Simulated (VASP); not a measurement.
The cell holds one BeTe (zinc blende) (110) slab, with vacuum along c, ions free to move until forces fall under 0.03 eV/Å, no reconstruction beyond this cell, dipole correction on. Ionisation potential and electron affinity count from the cell's own band edges, surface states included.

Here is the system:

```
CELL_PARAMETERS angstrom
      5.66866     0.00000     0.00000
      0.00000     4.00835     0.00000
      0.00000     0.00000    27.12803
ATOMIC_POSITIONS crystal
  Be 0.94399 0.00000 0.66723
  Be 0.51653 0.50000 0.61403
  Be 0.01453 0.00000 0.53602
  Be 0.51453 0.50000 0.46398
  Be 0.01653 0.00000 0.38597
  Be 0.44399 0.50000 0.33277
  Te 0.26576 0.00000 0.61059
  Te 0.74648 0.50000 0.69123
  Te 0.26271 0.00000 0.46185
  Te 0.76271 0.50000 0.53815
  Te 0.24648 0.00000 0.30877
  Te 0.76576 0.50000 0.38941
```

These are PBE GGA, VASP's PBE PAW potentials (set 64) (plane waves; VASP 6.6.1) values and carry that method's errors. Numerical set-up: 400 eV cut-off, 4×5×1 Γ-centred mesh, Gaussian smearing of 0.050 eV, potentials Be Te.

Slab and bulk use different k-meshes, so the surface energy is good to a few per cent at best.

Predict its surface energy, ionisation potential, electron affinity.

```yaml
surface_energy: 26 meV/Å^2
ionisation_potential: 5.26 eV
electron_affinity: 3.47 eV
```

The cell is a thin slab with vacuum, built from BeTe (zinc blende): (110) face.
